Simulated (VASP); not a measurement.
VASP input:

INCAR:
```
SYSTEM = GaSb
PREC = Accurate
ENCUT = 400
EDIFF = 1E-6
NELM = 100
ALGO = Normal
LREAL = .FALSE.
LASPH = .TRUE.
ISMEAR = 0
SIGMA = 0.05
LMAXMIX = 4
LWAVE = .FALSE.
LCHARG = .FALSE.
ISIF = 2
METAGGA = R2SCAN
LEPSILON = .TRUE.
```

KPOINTS:
```
Automatic mesh
0
Gamma
6 6 6
0 0 0
```

**POSCAR**
```
GaSb
1
    0.0000000000     3.1110000000     3.1110000000
    3.1110000000     0.0000000000     3.1110000000
    3.1110000000     3.1110000000     0.0000000000
Ga Sb
1 1
Direct
  0.0000000000   0.0000000000   0.0000000000
  0.2500000000   0.2500000000   0.2500000000
```

POTCAR, in this order: Ga_d Sb (PBE.64 set). Program: vasp_std.

Task: VASP stops with an error on this input. What went wrong, and how is it fixed?

Result: The cause: LEPSILON was set with a meta-GGA. VASP stops with an error: You have switched on METAGGA and linear-response routines. This combination is currently not supported. If you have selected LEPSILON=.TRUE., you can try using LCALCEPS=.TRUE. instead. In all other cases, VASP will stop. SOOO sorry... ----> I REFUSE TO CONTINUE WITH THIS SICK JOB ... BYE!!! <---- To mend it, use a GGA with LEPSILON, or finite fields (LCALCEPS) with the meta-GGA. The plain static run on this cell (PBE GGA, plane waves, VASP's PBE PAW potentials (set 64)) converges, and its OSZICAR ends with
```
   1 F= -.73422060E+01 E0= -.73420275E+01  d E =-.357089E-03
```

That PBE run has no gap on this mesh, and a static dielectric constant is only meaningful with a gap, so changing to PBE removes the error but doesn't give a usable dielectric constant here.

The compound is GaSb in the zinc blende structure. The cell was not relaxed at this level.
